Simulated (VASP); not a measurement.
Level of theory: PBE GGA, VASP's PBE PAW potentials (set 64) (plane waves; VASP).

A VASP calculation is set up with these files.

POSCAR:
```
Ga3In5As8
1
    0.0000000000     6.0397731948     6.0182267055
    6.0182267055     0.0000000000     6.0182267055
    6.0182267055     6.0397731948     0.0000000000
In As Ga
5 8 3
Direct
  0.9996545565   0.9996545565   0.0003454435
  0.0000000000   1.0000000000   0.5000000000
  0.9996545565   0.5003454435   0.0003454435
  0.5003454435   0.9996545565   0.4996545565
  0.5003454435   0.5003454435   0.4996545565
  0.1403744043   0.1198689009   0.1198877939
  0.1198689009   0.1403744043   0.6198689009
  0.1343144483   0.6155934373   0.1344986772
  0.1198689009   0.6198877939   0.6198689009
  0.6155934373   0.1343144483   0.1155934373
  0.6198877939   0.1198689009   0.6403744043
  0.6155934373   0.6344986772   0.1155934373
  0.6344986772   0.6155934373   0.6343144483
  0.0000455598   0.4999544402   0.5000455598
  0.4999544402   0.0000455598   0.9999544402
  0.5000000000   0.5000000000   0.0000000000
```

**KPOINTS**
```
Automatic
0
gamma
  4 4 4
0 0 0
```

### INCAR
```
SYSTEM = Ga3In5As8
PREC = Accurate; ENCUT = 400; LREAL = Auto
LASPH = T
EDIFF = 1E-6; NELM = 100; ALGO = Normal
LMAXMIX = 4
ISMEAR = 0; SIGMA = 0.05
GGA = PE
LWAVE = T; LCHARG = F
```

POTCAR, in this order: In_d As Ga_d (PBE.64 set). Program: vasp_std.

What will the output report for the number of irreducible k-points (NKPTS), largest plane-wave count, number of space-group operations, FFT grid (NGX, NGY, NGZ)?

The number of irreducible k-points (NKPTS) is 13 and the largest plane-wave count is 7980. The number of space-group operations comes out as 8 and the FFT grid (NGX, NGY, NGZ) comes out as 56 × 56 × 56.
